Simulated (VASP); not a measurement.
## PdS2: single point with PBE+D3(BJ)

Slab: PdS2, a slab with vacuum.

```
Pd S
1.0
     3.51161    0.00000    0.00000
    -1.75580    3.04114    0.00000
     0.00000    0.00000   22.53124
Pd S
1 2
Direct
  0.00000 0.00000 0.25555
  0.33333 0.66667 0.31137
  0.66667 0.33333 0.19972
```

The cell was built by a generator and needn't be a form met in nature.

The cell isn't the ideal one: the lower layer alone in the bilayer's cell.

```json
{"Program": "VASP 6.6.1", "Task": "single point", "Functional": "PBE", "Dispersion": "D3(BJ)", "Potentials or basis": "VASP PAW PBE potentials, release 64 (Pd, S)", "Cutoff": "520 eV", "k mesh": "9 × 9 × 1", "Occupations": "gaussian, width 0.05 eV", "Spin": "no spin polarisation", "Dipole correction": "yes", "Further INCAR settings": "ALGO = Normal; EDIFF = 1e-06; NBANDS = 18"}
```

| Item | Value |
| --- | --- |
| Largest force | 0.028 eV/Å |
| Band gap on the k mesh | 1.21 eV, indirect (least direct gap 1.45 eV) |
| Dispersion energy per atom | -0.263 eV |
| Ionisation potential of the upper face | 6.27 eV |

Forces in eV/Å, atoms in the order of the input:
```
Pd   0.000  0.000  0.000
S    0.000  0.000 -0.028
S    0.000  0.000  0.028
```

Levels at points of the mesh, in eV from the valence-band top:
```tsv
k point	band 9	band 10	band 11	band 12	band 13	band 14
(0.00, 0.00, 0.00)	-0.65	0.00	0.00	2.56	2.56	5.57
```

Run time: 110 s on 1 thread of Intel(R) Xeon(R) Platinum 8259CL CPU @ 2.50GHz (Skylake/Cascade Lake), on a shared host, peak memory 0.36 GiB.
